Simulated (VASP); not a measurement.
A cell of Yb (fcc) near equilibrium:

```yaml
crystal:
  lattice:
    - [0.00000, 2.71147, 2.71147]
    - [2.71147, 0.00000, 2.71147]
    - [2.71147, 2.71147, 0.00000]
  atoms:
    - { symbol: Yb, position: [0.00000, 0.00000, 0.00000] }
```

Computed with PBE GGA, VASP's PBE PAW potentials (set 64) (plane waves; VASP).

The 4f electrons are frozen in the core of the lanthanide potential, so the 4f levels are missing from the bands. In divalent Yb this shell is full and carries no moment.

```csv
run,ΔE (meV/atom),σxx,σyy,σzz,"largest shear component, with its sign (GPa)",largest force (eV/Å)
as it is,0.0,0.02,0.02,0.02,0.00,0.000
after one change,6.2,-0.81,-0.81,-0.81,0.00,0.000
```
Stress is in GPa, positive when the cell is compressed.

Question: Which change was made?
A) biaxial strain of -0.5 % in the xz plane
B) uniaxial strain of +2.0 % along y
C) uniaxial strain of -1.0 % along x
D) isotropic strain of +2.0 %

Answer: D, isotropic strain of +2.0 %

The crystal is elemental Yb in the fcc structure.
